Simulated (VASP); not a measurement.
All values below come from PBE GGA, VASP's PBE PAW potentials (set 64) (plane waves; VASP).

Input for VASP

### POSCAR
```
ZnF2
1
    4.8012804496    -0.0000000000     0.0000000000
   -0.0000000000     4.8012804496     0.0000000000
    0.0000000000     0.0000000000     3.1872340784
Zn F
2 4
Direct
  0.0000000000   0.0000000000   0.0000000000
  0.5000000000   0.5000000000   0.5000000000
  0.3041650265   0.3041650265   0.0000000000
  0.8041650265   0.1958349735   0.5000000000
  0.1958349735   0.8041650265   0.5000000000
  0.6958349735   0.6958349735   0.0000000000
```

### INCAR
```
SYSTEM = ZnF2
PREC = Accurate; ENCUT = 520; LREAL = .FALSE.
LASPH = .TRUE.; NBANDS = 93
EDIFF = 1E-7; NELM = 100; ALGO = Normal
LMAXMIX = 4
ISMEAR = 0; SIGMA = 0.01
GGA = PE
LWAVE = .FALSE.; LCHARG = .FALSE.; NEDOS = 1001
LOPTICS = .TRUE.; CSHIFT = 0.1
```

KPOINTS:
```
Automatic
0
G
6 6 9
0 0 0
```

POTCAR, in this order: Zn F (PBE.64 set). Program: vasp_std.

Output of the run:

OSZICAR:
```
       N       E                     dE             d eps       ncg     rms          rms(c)
DAV:   1     0.500712558756E+03    0.50071E+03   -0.20152E+04 11687   0.754E+02
DAV:   2     0.354394569515E+02   -0.46527E+03   -0.39578E+03  9500   0.232E+02
DAV:   3    -0.246522453658E+02   -0.60092E+02   -0.58415E+02 10549   0.773E+01
DAV:   4    -0.261256928450E+02   -0.14734E+01   -0.14703E+01 10688   0.122E+01
DAV:   5    -0.261294126002E+02   -0.37198E-02   -0.37196E-02 10528   0.600E-01    0.137E+01
DAV:   6    -0.232872536573E+02    0.28422E+01   -0.89071E-01 11528   0.164E+01    0.833E+00
DAV:   7    -0.232841339887E+02    0.31197E-02   -0.82288E-01 10520   0.334E+00    0.466E+00
DAV:   8    -0.232487070283E+02    0.35427E-01   -0.64664E-02 11183   0.171E+00    0.740E-01
DAV:   9    -0.232458261438E+02    0.28809E-02   -0.94748E-03 11184   0.630E-01    0.140E-01
DAV:  10    -0.232465906598E+02   -0.76452E-03   -0.65046E-03 10295   0.307E-01    0.757E-02
DAV:  11    -0.232467864830E+02   -0.19582E-03   -0.13992E-04 10256   0.166E-01    0.571E-02
DAV:  12    -0.232467784564E+02    0.80266E-05   -0.66704E-05 10415   0.108E-01    0.176E-02
DAV:  13    -0.232467786698E+02   -0.21335E-06   -0.11946E-05 10424   0.143E-02    0.117E-02
DAV:  14    -0.232467777202E+02    0.94960E-06   -0.73401E-07 11635   0.910E-03    0.233E-03
DAV:  15    -0.232467776939E+02    0.26259E-07   -0.45489E-07 10230   0.200E-03
   1 F= -.23246778E+02 E0= -.23246778E+02  d E =-.164479E-51
 imaginary and real dielectric function
```

OUTCAR:
```
------------------------ aborting loop because EDIFF is reached ----------------------------------------
  FORCE on cell =-STRESS in cart. coord.  units (eV):
  Direction    XX          YY          ZZ          XY          YZ          ZX
  --------------------------------------------------------------------------------------
  Total       -0.0260191     -0.0260191     -0.0716903      0.0000000      0.0000000      0.0000000
  in kB       -0.5673806     -0.5673806     -1.5633028      0.0000000      0.0000000      0.0000000
  external PRESSURE =      -0.8993547 kB  Pullay stress =       0.0000000 kB
  volume of cell :       73.47
      direct lattice vectors                 reciprocal lattice vectors
     4.801280450  0.000000000  0.000000000     0.208277773  0.000000000  0.000000000
     0.000000000  4.801280450  0.000000000     0.000000000  0.208277773  0.000000000
     0.000000000  0.000000000  3.187234078     0.000000000  0.000000000  0.313751665
 POSITION                                       TOTAL-FORCE (eV/Angst)
 -----------------------------------------------------------------------------------
      0.00000      0.00000      0.00000         0.000000      0.000000      0.000000
      2.40064      2.40064      1.59362         0.000000      0.000000      0.000000
      1.46038      1.46038      0.00000         0.003200      0.003200     -0.000000
      3.86102      0.94026      1.59362         0.003200     -0.003200      0.000000
      0.94026      3.86102      1.59362        -0.003200      0.003200      0.000000
      3.34090      3.34090      0.00000        -0.003200     -0.003200      0.000000
 -----------------------------------------------------------------------------------
    total drift:                                0.000000      0.000000      0.000000
  FREE ENERGIE OF THE ION-ELECTRON SYSTEM (eV)
  ---------------------------------------------------
  free  energy   TOTEN  =       -23.2467776939 eV

  energy  without entropy=      -23.2467776939  energy(sigma->0) =      -23.24677769

 plasma frequency squared (from intraband transitions) (eV^2)
  --------------------------------------------------------------------------------------
       0.000       0.000       0.000
       0.000       0.000       0.000
       0.000       0.000       0.000

 plasma frequency squared (from interband transitions, int dw w eps(2)(w)) (eV^2)
  --------------------------------------------------------------------------------------
     477.526       0.000      -0.000       0.000       0.000       0.000
      -0.000      -0.000     477.526       0.000       0.000       0.000
       0.000       0.000       0.000       0.000     480.044       0.000
```
(Selected blocks of OUTCAR.)

The compound is ZnF2 in the rutile structure. It was relaxed first, which changed the volume by +6 %.
